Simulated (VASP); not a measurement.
A convergence study with VASP on BAs (zinc blende): one setting is varied, all else stays as given below, so the limit is that of these other settings.

```
CELL_PARAMETERS angstrom
      0.00000     2.39000     2.39000
      2.39000     0.00000     2.39000
      2.39000     2.39000     0.00000
ATOMIC_POSITIONS crystal
  B  0.00000 0.00000 0.00000
  As 0.25000 0.25000 0.25000
```

Level of theory: PBEsol GGA, VASP's PBE PAW potentials (set 64) (plane waves; VASP). The tightest run used: 700 eV cut-off, 19×19×19 Γ-centred mesh, tetrahedra with Blöchl corrections, potentials B As.

Gaps are read on the run's mesh, which can miss a band edge.

Q: The settings run are 3×3×3 mesh; 4×4×4 mesh; 5×5×5 mesh; 6×6×6 mesh; 7×7×7 mesh; 8×8×8 mesh; 9×9×9 mesh; 10×10×10 mesh; 11×11×11 mesh; 12×12×12 mesh; 13×13×13 mesh; 14×14×14 mesh; 15×15×15 mesh; 16×16×16 mesh; 17×17×17 mesh; 18×18×18 mesh; 19×19×19 mesh. From which on does the stress (every component) stay within 0.5 GPa of the tightest run?

A: From 5×5×5 mesh on: it is off by 0.16 there and by no more than 0.5 in any finer run, while 4×4×4 mesh is off by 0.60.
```
setting        E (eV/atom)  pressure (GPa)  gap on the mesh (eV)  irreducible k-points  difference judged (GPa)
-------------  -----------  --------------  --------------------  --------------------  -----------------------
3×3×3 mesh         -5.7755            2.15                 1.135                     4                     2.35
4×4×4 mesh         -6.0106            0.40                 1.294                     8                     0.60
5×5×5 mesh         -6.0736           -0.04                 1.070                    10                     0.16
6×6×6 mesh         -6.0929           -0.16                 1.182                    16                     0.04
7×7×7 mesh         -6.0993           -0.19                 1.095                    20                     0.01
8×8×8 mesh         -6.1016           -0.20                 1.094                    29                     0.00
9×9×9 mesh         -6.1024           -0.20                 1.124                    35                     0.00
10×10×10 mesh      -6.1027           -0.20                 1.078                    47                     0.00
11×11×11 mesh      -6.1028           -0.20                 1.112                    56                     0.00
12×12×12 mesh      -6.1029           -0.20                 1.084                    72                     0.00
13×13×13 mesh      -6.1029           -0.20                 1.085                    84                     0.00
14×14×14 mesh      -6.1029           -0.20                 1.097                   104                     0.00
15×15×15 mesh      -6.1029           -0.20                 1.078                   120                     0.00
16×16×16 mesh      -6.1029           -0.20                 1.095                   145                     0.00
17×17×17 mesh      -6.1029           -0.20                 1.081                   165                     0.00
18×18×18 mesh      -6.1029           -0.20                 1.082                   195                     0.00
19×19×19 mesh      -6.1029           -0.20                 1.088                   220                     0.00
```

The compound is BAs in the zinc blende structure. The cell was not relaxed at this level.
